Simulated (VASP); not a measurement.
# MgPd in VASP: notebook, part 2 of 2

VASP 6.6.1. The steps go on from the part before.

## 3. Single point, PBE

This run uses another cell than the first one, of 16.17 Å³/atom, 0.970 times its volume.

INCAR

```
SYSTEM = MgPd
PREC = Accurate
ENCUT = 520
EDIFF = 1E-6
ISMEAR = 0
SIGMA = 0.1
LREAL = .False.
LASPH = .True.
NELM = 100
ALGO = Normal
ISIF = 2
LWAVE = .False.
LCHARG = .True.
GGA = PE
LELF = .True.
LVHAR = .True.
ISYM = 0
NBANDS = 34
```

KPOINTS

```
Automatic mesh
0
Gamma
  3 3 2
  0 0 0.5
```

POSCAR

```
MgPd
1.0
    5.3228686204     -1.2504681235      0.8990373474
   -1.2177773557      5.3428957966      0.8778164722
    1.0498881859      1.0680542068      5.2646797370
Mg Pd
4 4
Direct
    0.3799865474      0.7183317982     -0.1015834182
    0.8772115829      0.7214055134      0.3981980014
    0.3772074642      0.2213999845      0.3982010941
    0.8799938916      0.2183360917     -0.1015834561
    0.8769000305      0.2217292735      0.3984452871
    0.3803107585      0.2180019726      0.8981705076
    0.8802898644      0.7180157170      0.8981736399
    0.3769070450      0.7217298016      0.3984416051
```

Potentials or basis: VASP PAW PBE potentials, release 64 (Mg, Pd).

Run with:

```
cat potpaw_PBE.64/Mg/POTCAR potpaw_PBE.64/Pd/POTCAR > POTCAR
mpirun -np 1 vasp_std > vasp.out
```

OUTCAR:

```text
SYSTEM = MgPd
   PREC = Accurate
   ENCUT = 520
   EDIFF = 1E-6
   ISMEAR = 0
   LREAL = .False.
   LASPH = .True.
   NELM = 100
   ISIF = 2
   GGA = PE
   ISYM = 0

 ion  position               nearest neighbor table
   1  0.380  0.718  0.898-   8 2.74   8 2.74   5 2.77   5 2.77   7 2.77   6 2.77   7 2.77   6 2.78
                             4 3.03   4 3.03   3 3.25   2 3.25   2 3.29   3 3.29
   2  0.877  0.721  0.398-   7 2.74   7 2.74   6 2.77   6 2.77   8 2.77   5 2.77   8 2.77   5 2.78
                             3 3.03   3 3.03   4 3.25   1 3.25   1 3.29   4 3.29
   3  0.377  0.221  0.398-   6 2.74   6 2.74   7 2.77   5 2.77   7 2.77   8 2.77   5 2.77   8 2.78
                             2 3.03   2 3.03   1 3.25   4 3.25   4 3.29   1 3.29
   4  0.880  0.218  0.898-   5 2.74   5 2.74   8 2.77   6 2.77   8 2.77   7 2.77   6 2.77   7 2.78
                             1 3.03   1 3.03   2 3.25   3 3.25   3 3.29   2 3.29
   5  0.877  0.222  0.398-   4 2.74   4 2.74   1 2.77   3 2.77   1 2.77   2 2.77   3 2.77   2 2.78
                             8 3.03   8 3.03   6 3.24   7 3.24   7 3.29   6 3.29
   6  0.380  0.218  0.898-   3 2.74   3 2.74   2 2.77   4 2.77   2 2.77   1 2.77   4 2.77   1 2.78
                             7 3.03   7 3.03   5 3.24   8 3.24   8 3.29   5 3.29
   7  0.880  0.718  0.898-   2 2.74   2 2.74   3 2.77   3 2.77   1 2.77   4 2.77   1 2.77   4 2.78
                             6 3.03   6 3.03   8 3.24   5 3.24   5 3.29   8 3.29
[... 483 lines left out ...]
     33      12.4625      0.00000
     34      12.7213      0.00000

------------------------ aborting loop because EDIFF is reached ----------------------------------------

  FORCE on cell =-STRESS in cart. coord.  units (eV):
  Direction    XX          YY          ZZ          XY          YZ          ZX
  --------------------------------------------------------------------------------------
  -------------------------------------------------------------------------------------
  Total        0.0476380     -0.0347091     -0.0762455     -0.0419870      0.0153181      0.0547301
  in kB        0.5900504     -0.4299110     -0.9443857     -0.5200555      0.1897323      0.6778938
  external PRESSURE =      -0.2614154 kB  Pullay stress =       0.0000000 kB

 VOLUME and BASIS-vectors are now :
 -----------------------------------------------------------------------------
  energy-cutoff  :      520.00
  volume of cell :      129.35
      direct lattice vectors                 reciprocal lattice vectors
     5.322868620 -1.250468123  0.899037347     0.210208899  0.056688568 -0.053420591
    -1.217777356  5.342895797  0.877816472     0.058317587  0.209344829 -0.054099885
     1.049888186  1.068054207  5.264679737    -0.045620589 -0.044586089  0.208088038

 POSITION                                       TOTAL-FORCE (eV/Angst)
 -----------------------------------------------------------------------------------
      2.09109      4.32237      5.70206        -0.000243      0.000503      0.000302
      4.20883      3.18277      3.51829         0.000273     -0.000603     -0.000240
      2.15628      1.13653      2.62987         0.000248     -0.000520     -0.000269
      5.36144      1.02570      5.71268        -0.000137      0.000645      0.000311
      4.81593      0.51370      3.08069        -0.001461     -0.000786     -0.001055
      2.70184      1.64849      5.26186         0.001179      0.001033      0.001042
      4.75427      3.69481      6.15030         0.001782      0.000476      0.001017
      1.54564      3.81037      3.07007        -0.001641     -0.000746     -0.001107
 -----------------------------------------------------------------------------------
    total drift:                                0.000005     -0.000011     -0.000177

  FREE ENERGIE OF THE ION-ELECTRON SYSTEM (eV)
  ---------------------------------------------------
  free  energy   TOTEN  =       -32.9096776879 eV

  energy  without entropy=      -32.8962227860  energy(sigma->0) =      -32.90295024
```

stdout:

```text
POSCAR found type information on POSCAR MgPd
 POSCAR found :  2 types and       8 ions
 scaLAPACK will be used
 LDA part: xc-table for (Slater+PW92), standard interpolation
 POSCAR, INCAR and KPOINTS ok, starting setup
 FFT: planning ... GRIDC
 FFT: planning ... GRID_SOFT
 FFT: planning ... GRID
 WAVECAR not read
 entering main loop
```

It took 25 s on 1 thread of Intel Xeon 6975P-C (Granite Rapids), shared host; peak memory 0.25 GiB.

Results:

* Free energy: -32.9097 eV
* Pressure: 0.0 GPa
* Band gap on the k mesh: none (metal or under the smearing width)

Forces on the atoms (eV/Å):
```
Mg   0.000  0.001  0.000
Mg   0.000 -0.001  0.000
Mg   0.000 -0.001  0.000
Mg   0.000  0.001  0.000
Pd  -0.001 -0.001 -0.001
Pd   0.001  0.001  0.001
Pd   0.002  0.000  0.001
Pd  -0.002 -0.001 -0.001
```

Stress tensor (GPa, compression positive):
```
 0.06 -0.05  0.07
-0.05 -0.04  0.02
 0.07  0.02 -0.09
```

Caveat: the k mesh is coarse (spacing up to 0.68 Å⁻¹), so the values aren't converged.
